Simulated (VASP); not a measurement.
Here is the system:

```yaml
crystal:
  lattice:
    - [0.00000, 3.03969, 3.03969]
    - [3.03969, 0.00000, 3.03969]
    - [3.03969, 3.03969, 0.00000]
  atoms:
    - { symbol: Cd, position: [0.00000, 0.00000, 0.00000] }
    - { symbol: Se, position: [0.25000, 0.25000, 0.25000] }
```

All values below come from PBEsol GGA, VASP's PBE PAW potentials (set 64) (plane waves; VASP 6.6.1). Numerical set-up: 480 eV cut-off, 10×10×10 Γ-centred mesh, Gaussian smearing of 0.050 eV, potentials Cd Se.

Each row applies one change to this cell, which was relaxed at other settings and keeps the small stress of the first row; at a fixed cut-off the stress holds a Pulay part, so it need not integrate to ΔE exactly. Stress is in GPa, positive when the cell is compressed; gaps are those on the k-mesh, and 0.00 means metallic.

| change | ΔE (meV/atom) | σxx | σyy | σzz | largest shear component, with its sign (GPa) | gap (eV) |
|---|---|---|---|---|---|---|
| none | 0.0 | 0.37 | 0.37 | 0.37 | 0.00 | 0.49 |
| isotropic strain of +0.5 % | 0.0 | -0.41 | -0.41 | -0.41 | 0.00 | 0.46 |
| isotropic strain of -0.5 % | 2.1 | 1.21 | 1.21 | 1.21 | 0.00 | 0.52 |
| isotropic strain of +1.0 % | 1.9 | -1.13 | -1.13 | -1.13 | 0.00 | 0.43 |
| isotropic strain of -1.0 % | 6.5 | 2.12 | 2.12 | 2.12 | 0.00 | 0.55 |
| isotropic strain of +1.5 % | 5.8 | -1.80 | -1.80 | -1.80 | 0.00 | 0.40 |
| isotropic strain of -1.5 % | 13.3 | 3.09 | 3.09 | 3.09 | 0.00 | 0.57 |
| isotropic strain of +2.0 % | 11.5 | -2.41 | -2.41 | -2.41 | 0.00 | 0.37 |
| isotropic strain of -2.0 % | 22.5 | 4.13 | 4.13 | 4.13 | 0.00 | 0.60 |
| isotropic strain of +2.5 % | [?] | [?] | [?] | [?] | [?] | [?] |
| isotropic strain of -2.5 % | 34.4 | 5.26 | 5.26 | 5.26 | 0.00 | 0.63 |
| isotropic strain of +3.0 % | [?] | [?] | [?] | [?] | [?] | [?] |
| isotropic strain of -3.0 % | 49.0 | 6.46 | 6.46 | 6.46 | 0.00 | 0.66 |

Fill in the missing entries.

- isotropic strain of +2.5 %, ΔE (meV/atom): 18.8
- isotropic strain of +2.5 %, σxx: -2.98
- isotropic strain of +2.5 %, σyy: -2.98
- isotropic strain of +2.5 %, σzz: -2.98
- isotropic strain of +2.5 %, largest shear component, with its sign (GPa): 0.00
- isotropic strain of +2.5 %, gap (eV): 0.34
- isotropic strain of +3.0 %, ΔE (meV/atom): 27.7
- isotropic strain of +3.0 %, σxx: -3.51
- isotropic strain of +3.0 %, σyy: -3.51
- isotropic strain of +3.0 %, σzz: -3.51
- isotropic strain of +3.0 %, largest shear component, with its sign (GPa): 0.00
- isotropic strain of +3.0 %, gap (eV): 0.31

Failed runs are left out, and for metals the shear rows, which the mesh's noise covers.

The compound is CdSe in the zinc blende structure, whereas wurtzite is the usual form.
